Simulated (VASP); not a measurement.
**CdTe (space group Fm-3m): computed properties**

The numbers are results of r2SCAN meta-GGA, VASP's PBE PAW potentials (set 64) (plane waves; VASP), not measurements.

| Item | Result |
|---|---|
| space group | Fm-3m (225) |
| cell | a = b = c = 6.0776 Å, α = β = γ = 90.00° |
| volume per atom | 28.06 Å^3/atom |
| band gap (over mesh and band path) | none (metal, semimetal or under 0.01 eV) |
| Hill bulk modulus | 54.8 GPa |
| Hill shear modulus | 208 kbar |
| Poisson's ratio | 0.331 |
| band gap with spin-orbit coupling | none (metallic) |
| density | 7.10 g/cm³ |
| optical Γ-point spectrum | 70 (×3) cm⁻¹ |
| C11 | 92.8 GPa |
| C12 | 35.8 GPa |
| C44 | 16.9 GPa |

```yaml
crystal:
  lattice:
    - [0.00000, 3.03880, 3.03880]
    - [3.03880, 0.00000, 3.03880]
    - [3.03880, 3.03880, 0.00000]
  atoms:
    - { symbol: Cd, position: [0.00000, 0.00000, 0.00000] }
    - { symbol: Te, position: [0.50000, 0.50000, 0.50000] }
```

Finite-difference elastic constants of metals are sensitive to mesh and smearing; shear constants can be off by tens of GPa. Unless said otherwise, spin-orbit coupling is left out, though it shifts the bands of the heavy elements here.

This is the rocksalt form of CdTe, known as a high-pressure phase; at ambient pressure CdTe is a zincblende semiconductor. The structure comes from a computed database's entry. It was relaxed first. Symmetry was kept, so distortions that lower it aren't found.
